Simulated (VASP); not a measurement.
Data:

```yaml
crystal:
  lattice:
    - [3.87362, 0.00000, 0.00000]
    - [0.00000, 3.87362, 0.00000]
    - [0.00000, 0.00000, 3.87362]
  atoms:
    - { symbol: Sr, position: [0.00000, 0.00000, 0.00000] }
    - { symbol: Ti, position: [0.50000, 0.50000, 0.50000] }
    - { symbol: O, position: [0.50000, 0.00000, 0.50000] }
    - { symbol: O, position: [0.00000, 0.50000, 0.50000] }
    - { symbol: O, position: [0.50000, 0.50000, 0.00000] }
```

Method: r2SCAN meta-GGA, VASP's PBE PAW potentials (set 64) (plane waves; VASP). Run with 520 eV cut-off, 7×7×7 Γ-centred mesh, Gaussian smearing of 0.050 eV, potentials Sr_sv Ti_sv O.

### Question
The job: SrTiO$_{3}$ (cubic perovskite), 5 atoms, r2SCAN, static run, 520 eV, 7×7×7 Γ-centred mesh. Roughly how much core time does it take on a busy server core?

### Answer
About 3 core-minutes (one run on a shared machine, a rough figure). It had 20 irreducible k-points, 24 bands, up to 1582 plane waves and 29 electronic steps.

The compound is SrTiO3 in the cubic perovskite structure, the ideal cubic form; the compound is cubic at room temperature and distorts only at low temperature. This cell is one point of a volume scan, at 0.97 of the reference volume.
